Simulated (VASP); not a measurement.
# Driving VASP from ASE on LaGe

Do ASE scripts that read LaGe from different structure formats give one answer, and do several routes find one equilibrium volume? All runs use LDA. Left out of this account: 2 further runs (self-consistent run: it ended just at its time limit, and its output was not read; fields: a reference on another mesh). The start is a cell from a database of measured crystal structures.

Calculated with VASP 6.6.1; LDA; plane waves and PAW (La, Ge_d).

**1. The starting structure**

The structure is orthorhombic, space group Cmcm (No. 63). The conventional cell has a = 4.559 Å, b = 13.766 Å, c = 6.745 Å, α = 90.00°, β = 90.00°, γ = 90.00°. Nearest to La lie 8 Ge at 3.15 to 3.31 Å. La has 6 Ge at 3.16 to 3.19 Å nearest. Nearest to Ge lie 2 Ge at 2.62 to 2.80 Å and 7 La at 3.15 to 3.31 Å. Farther neighbours are not listed.

Coordinates:

```cif
data_structure
_symmetry_space_group_name_H-M 'Cmcm'
_symmetry_Int_Tables_number 63
_cell_length_a 4.5590
_cell_length_b 13.7660
_cell_length_c 6.7450
_cell_angle_alpha 90.000
_cell_angle_beta 90.000
_cell_angle_gamma 90.000
_cell_volume 423.31
loop_
_atom_site_label
_atom_site_type_symbol
_atom_site_symmetry_multiplicity
_atom_site_Wyckoff_symbol
_atom_site_fract_x
_atom_site_fract_y
_atom_site_fract_z
_atom_site_occupancy
La1 La 4 c 0.50000 0.54827 0.75000 1
La2 La 4 c 0.50000 0.72565 0.25000 1
Ge1 Ge 8 f 0.50000 0.90206 0.55572 1
```

**2. A single point (LDA, through ASE)**

A single point through ASE, with the structure read from a POSCAR.

Contents of run.py:

```python
import numpy as np
from ase.calculators.vasp import Vasp
from ase.io import read
from ase.dft.bandgap import bandgap

atoms = read('structure.vasp')

calc = Vasp(
    xc='lda',
    pp='LDA',
    prec='Accurate',
    encut=410,
    ediff=1e-06,
    nelm=100,
    ismear=-1,
    sigma=0.05,
    lreal=False,
    algo='Normal',
    nbands=62,
    lasph=True,
    lorbit=11,
    lwave=False,
    lcharg=False,
    kpar=8,
    isif=2,
    pp_version='64',
    setups={'La': '', 'Ge': '_d'},
    kpts=(7, 5, 7),
    gamma=True,
    txt='vasp.out',
)
atoms.calc = calc

print("energy (eV):", round(atoms.get_potential_energy(), 6))
print("Fermi level (eV):", round(calc.get_fermi_level(), 4))
print("forces (eV/A):")
print(np.round(atoms.get_forces(), 4))
print("stress (GPa, Voigt, tension positive):", np.round(atoms.get_stress() * 160.21766, 3))
gap, p1, p2 = bandgap(calc, direct=False)
print("gap on the mesh (eV):", round(gap, 4))
```

Contents of structure.vasp:

```
LaGe
1.0
    4.5590000000      0.0000000000      0.0000000000
    0.0000000000      0.0000000000      6.7450000000
    2.2795000000     -6.8830000000      0.0000000000
La Ge
4 4
Direct
    0.0482690000      0.7500000000      0.9034620000
    0.9517310000      0.2500000000      0.0965380000
    0.2256500000      0.2500000000      0.5487000000
    0.7743500000      0.7500000000      0.4513000000
    0.4020620000      0.5557200000      0.1958760000
    0.5979380000      0.0557200000      0.8041240000
    0.5979380000      0.4442800000      0.8041240000
    0.4020620000      0.9442800000      0.1958760000
```

PAW data sets: La and Ge_d (LDA family, release 64).

The run is started by

```sh
export ASE_VASP_COMMAND="mpirun -np 8 vasp_std"
python run.py
```

The log of the run:

```text
energy (eV): -50.063486
Fermi level (eV): 7.5988
forces (eV/A):
[[ 0.     -0.0748  0.    ]
 [-0.      0.0748 -0.    ]
 [ 0.     -0.0257  0.    ]
 [ 0.      0.0257  0.    ]
 [ 0.     -0.0126 -0.0266]
 [-0.      0.0126 -0.0266]
 [-0.      0.0126  0.0266]
 [ 0.     -0.0126  0.0266]]
stress (GPa, Voigt, tension positive): [ 3.489  3.66   3.533 -0.    -0.    -0.   ]
gap on the mesh (eV): 0.0
```

Elapsed: 66 s, on 8 MPI ranks of Intel Xeon 6975P-C (Granite Rapids), shared host; peak memory 3.9 GiB.

The logs omit lines about the potential files and the build; timing stands in the text.

The INCAR that ASE wrote:

```
ENCUT = 410.000000
SIGMA = 0.050000
EDIFF = 1.00e-06
ALGO = Normal
PREC = Accurate
ISIF = 2
ISMEAR = -1
KPAR = 8
LORBIT = 11
NBANDS = 62
NELM = 100
LASPH = .TRUE.
LCHARG = .FALSE.
LWAVE = .FALSE.
LREAL = .FALSE.
```

ASE turned this into the KPOINTS:

```
KPOINTS created by Atomic Simulation Environment
0
Gamma
7 5 7
0 0 0
```

vasp.out:

```text
[banner, memory and clock lines left out]
running    8 mpi-ranks, on    1 nodes
 distrk:  each k-point on    1 cores,    8 groups
 distr:  one band on    1 cores,    1 groups

 POSCAR found type information on POSCAR LaGe
 POSCAR found :  2 types and       8 ions
|                                                                             |
|           W    W    AA    RRRRR   N    N  II  N    N   GGGG   !!!           |
|           W    W   A  A   R    R  NN   N  II  NN   N  G    G  !!!           |
|           W    W  A    A  R    R  N N  N  II  N N  N  G       !!!           |
|           W WW W  AAAAAA  RRRRR   N  N N  II  N  N N  G  GGG   !            |
|           WW  WW  A    A  R   R   N   NN  II  N   NN  G    G                |
|           W    W  A    A  R    R  N    N  II  N    N   GGGG   !!!           |
|                                                                             |
|     For optimal performance we recommend to set                             |
|       NCORE = 2 up to number-of-cores-per-socket                            |
|     NCORE specifies how many cores store one orbital (NPAR=cpu/NCORE).      |
|     This setting can greatly improve the performance of VASP for DFT.       |
|     The default, NCORE=1 might be grossly inefficient on modern             |
|     multi-core architectures or massively parallel machines. Do your        |
|     Unfortunately you need to use the default for GW and RPA                |
|     calculations (for HF NCORE is supported but not extensively tested      |
|     yet).                                                                   |
|                                                                             |

 LDA part: xc-table for (Slater(with rela. corr.)+CA(PZ))
 , standard interpolation
 POSCAR, INCAR and KPOINTS ok, starting setup
 FFT: planning ... GRIDC
 FFT: planning ... GRID_SOFT
 FFT: planning ... GRID
 WAVECAR not read
 entering main loop
       N       E                     dE             d eps       ncg     rms          rms(c)
DAV:   1     0.120794067682E+04    0.12079E+04   -0.34601E+04  6148   0.281E+03
DAV:   2     0.329731195388E+03   -0.87821E+03   -0.81687E+03  7400   0.664E+02
DAV:   3    -0.257201878927E+01   -0.33230E+03   -0.32675E+03  8784   0.308E+02
DAV:   4    -0.454425469831E+02   -0.42871E+02   -0.41829E+02  9844   0.119E+02
DAV:   5    -0.497092033995E+02   -0.42667E+01   -0.42028E+01 11080   0.403E+01    0.768E+00
DAV:   6    -0.499654360042E+02   -0.25623E+00   -0.90186E+00 11696   0.150E+01    0.383E+00
DAV:   7    -0.500442792362E+02   -0.78843E-01   -0.22699E+00 10768   0.858E+00    0.144E+00
DAV:   8    -0.500705452204E+02   -0.26266E-01   -0.55173E-01 11648   0.378E+00    0.480E-01
DAV:   9    -0.500815872329E+02   -0.11042E-01   -0.13834E-01 11832   0.194E+00    0.303E-01
DAV:  10    -0.500849022216E+02   -0.33150E-02   -0.36421E-02 11792   0.897E-01    0.169E-01
DAV:  11    -0.500858493157E+02   -0.94709E-03   -0.10152E-02 11840   0.470E-01    0.348E-02
DAV:  12    -0.500860878151E+02   -0.23850E-03   -0.28820E-03 11224   0.239E-01    0.277E-02
DAV:  13    -0.500861628744E+02   -0.75059E-04   -0.79846E-04 11776   0.131E-01    0.846E-03
DAV:  14    -0.500861846384E+02   -0.21764E-04   -0.22915E-04 10296   0.637E-02    0.356E-03
DAV:  15    -0.500861910586E+02   -0.64202E-05   -0.64459E-05  6208   0.324E-02    0.949E-04
DAV:  16    -0.500861930255E+02   -0.19669E-05   -0.19773E-05  6144   0.205E-02    0.983E-04
DAV:  17    -0.500861936348E+02   -0.60930E-06   -0.62106E-06  6128   0.135E-02
   1 F= -.50086194E+02 E0= -.50063486E+02  d E =-.454153E-01
```

Parts of OUTCAR (step 2):

```text
ion  position               nearest neighbor table
   1  0.048  0.750  0.903-   6 3.15   7 3.15   6 3.15   7 3.15   2 3.62   2 3.62
   2  0.952  0.250  0.097-   5 3.15   8 3.15   5 3.15   8 3.15   1 3.62   1 3.62
   3  0.226  0.250  0.549-   6 3.16   7 3.16   6 3.16   7 3.16   5 3.19   8 3.19
   4  0.774  0.750  0.451-   5 3.16   8 3.16   5 3.16   8 3.16   7 3.19   6 3.19
   5  0.402  0.556  0.196-   8 2.62   7 2.80   2 3.15   2 3.15   4 3.16   4 3.16   3 3.19
   6  0.598  0.056  0.804-   7 2.62   8 2.80   1 3.15   1 3.15   3 3.16   3 3.16   4 3.19
   7  0.598  0.444  0.804-   6 2.62   5 2.80   1 3.15   1 3.15   3 3.16   3 3.16   4 3.19
   8  0.402  0.944  0.196-   5 2.62   6 2.80   2 3.15   2 3.15   4 3.16   4 3.16   3 3.19

  LATTYP: Found a base centered orthorhombic cell.
 ALAT       =     4.5590000000
 B/A-ratio  =     3.0195218250
 C/A-ratio  =     1.4794911165

 Subroutine GETGRP returns: Found  8 space group operations
 (whereof  4 operations were pure point group operations)

The static configuration has the point symmetry C_2h.
 The point group associated with its full space group is D_2h.

 Found     48 irreducible k-points:

   k-points           NKPTS =     48   k-points in BZ     NKDIM =     48   number of bands    NBANDS=     62

   dimension x,y,z NGX =    30 NGY =   48 NGZ =   48
   dimension x,y,z NGXF=    60 NGYF=   96 NGZF=   96

   ENCUT  =  410.0 eV  30.13 Ry    5.49 a.u.   7.53 11.14 11.97*2*pi/ulx,y,z

   NELECT =     100.0000    total number of electrons

 k-points in reciprocal lattice and weights: KPOINTS created by Atomic Simulation Env
   0.00000000  0.00000000  0.00000000       0.004
   0.14285714  0.00000000  0.00000000       0.016
   0.28571429  0.00000000 -0.00000000       0.016
   0.42857143  0.00000000  0.00000000       0.016
   0.00000000  0.20000000  0.00000000       0.008
   0.14285714  0.20000000  0.00000000       0.033
   0.28571429  0.20000000 -0.00000000       0.033
   0.42857143  0.20000000  0.00000000       0.033
   0.00000000  0.40000000  0.00000000       0.008
[...]
0.00000000  0.40000000  0.42857143       0.016
  -0.14285714  0.40000000  0.42857143       0.016

 average (electrostatic) potential at core
       1 -96.3851       2 -96.3851       3 -96.4774       4 -96.4774       5 -71.8387
       6 -71.8387       7 -71.8387       8 -71.8387

 E-fermi :   7.5988

 k-point     1 :       0.0000    0.0000    0.0000
  band No.  band energies     occupation
    ...
     46       6.2700      2.00000
     47       6.3395      2.00000
     48       6.7093      2.00000
     49       6.8117      2.00000
     50       7.4472      1.90790
     51       7.7877      0.04470
     52       8.2063      0.00001
     53       8.5595      0.00000
     54       8.6085      0.00000
     55       8.8146      0.00000
    ...

 k-point     2 :       0.1429    0.0000    0.0000
  band No.  band energies     occupation
    ...
     45       6.0538      2.00000
     46       6.2109      2.00000
     47       6.2701      2.00000
     48       6.5981      2.00000
     49       6.8555      2.00000
     50       7.7030      0.22135
     51       7.7609      0.07515
     52       8.1962      0.00001
     53       8.6144      0.00000
     54       8.7554      0.00000
    ...

 k-point     3 :       0.2857    0.0000   -0.0000
  band No.  band energies     occupation
    ...
     46       6.0856      2.00000
     47       6.2571      2.00000
     48       6.5276      2.00000
     49       7.1824      1.99952
     50       7.4052      1.95921
     51       8.2119      0.00001
     52       8.2835      0.00000
     53       8.4756      0.00000
     54       8.8820      0.00000
     55       8.9733      0.00000
    ...

  Total       -4.6090821     -4.8350015     -4.6677691      0.0000000     -0.0000000      0.0000000
  in kB      -34.8895775    -36.5997299    -35.3338235      0.0000000     -0.0000000      0.0000000
  external PRESSURE =     -35.6077103 kB  Pullay stress =       0.0000000 kB

  energy-cutoff  :      410.00
  volume of cell :      211.66
      direct lattice vectors                 reciprocal lattice vectors
     4.559000000  0.000000000  0.000000000     0.219346348  0.072642743  0.000000000
     0.000000000  0.000000000  6.745000000     0.000000000  0.000000000  0.148257969
     2.279500000 -6.883000000  0.000000000     0.000000000 -0.145285486  0.000000000

 POSITION                                       TOTAL-FORCE (eV/Angst)
 -----------------------------------------------------------------------------------
      2.27950     -6.21853      5.05875         0.000000     -0.074773      0.000000
      4.55900     -0.66447      1.68625        -0.000000      0.074773     -0.000000
      2.27950     -3.77670      1.68625         0.000000     -0.025705      0.000000
      4.55900     -3.10630      5.05875         0.000000      0.025705      0.000000
      2.27950     -1.34821      3.74833         0.000000     -0.012559     -0.026566
      4.55900     -5.53479      0.37583        -0.000000      0.012559     -0.026566
      4.55900     -5.53479      2.99667        -0.000000      0.012559      0.026566
      2.27950     -1.34821      6.36917         0.000000     -0.012559      0.026566
 -----------------------------------------------------------------------------------
    total drift:                                0.000000      0.000000      0.000000

  FREE ENERGIE OF THE ION-ELECTRON SYSTEM (eV)
  ---------------------------------------------------
  free  energy   TOTEN  =       -50.0861936348 eV

  energy  without entropy=      -50.0407783285  energy(sigma->0) =      -50.06348598

 total charge
# of ion       s       p       d       f       tot
--------------------------------------------------
    1        2.043   5.613   0.809   0.133   8.599
    2        2.043   5.613   0.809   0.133   8.599
    3        2.037   5.616   0.798   0.111   8.562
    4        2.037   5.616   0.798   0.111   8.562
    5        1.163   1.218   9.996   0.000  12.377
    6        1.163   1.218   9.996   0.000  12.377
    7        1.163   1.218   9.996   0.000  12.377
    8        1.163   1.218   9.996   0.000  12.377
--------------------------------------------------
tot         12.813  27.332  43.195   0.488  83.829

[... 3 further parts left out ...]
```

At this level the cell is under a tension of 3.6 GPa, so at these settings it is away from equilibrium.

This step gave:

- SCF cycles: 17
- electrons: 100
- bands: 62
- irreducible k-points: 48
- symmetry operations: 8
- free energy (TOTEN): -50.0862 eV
- energy at zero smearing: -50.0635 eV
- Fermi energy: 7.599 eV
- pressure: -3.561 GPa
- metallic: yes

Force by atom:

```
atom  x (eV/Å)  y (eV/Å)  z (eV/Å)    size
 La1    0.0000   -0.0748    0.0000  0.0748
 La2    0.0000    0.0748    0.0000  0.0748
 La3    0.0000   -0.0257    0.0000  0.0257
 La4    0.0000    0.0257    0.0000  0.0257
 Ge5    0.0000   -0.0126   -0.0266  0.0294
 Ge6    0.0000    0.0126   -0.0266  0.0294
 Ge7    0.0000    0.0126    0.0266  0.0294
 Ge8    0.0000   -0.0126    0.0266  0.0294
```

The pressure is -3.56 GPa and the largest force 0.075 eV/Å, so the cell is not at a minimum at these settings.

[end of part 1 of 3]

[Lines on the potential files, build, host, timing and source positions are cut from VASP's logs without a mark.]

[Logs are printed without paths, hosts, clocks, repeated set-up lines and the standing remarks that a program may print on its own settings, such as how far it seeks lower states.]

[Hosts, paths, dates, database ids (printed as entryN), source tags and the programs' standing remarks are cut or masked in the printed files.]

[A measured line is paired with the nearest computed mode of its activity, which favours agreement.]

[In band tables of VASP the shares of atoms and orbitals are scaled to a sum of 1 inside the atoms' spheres.]
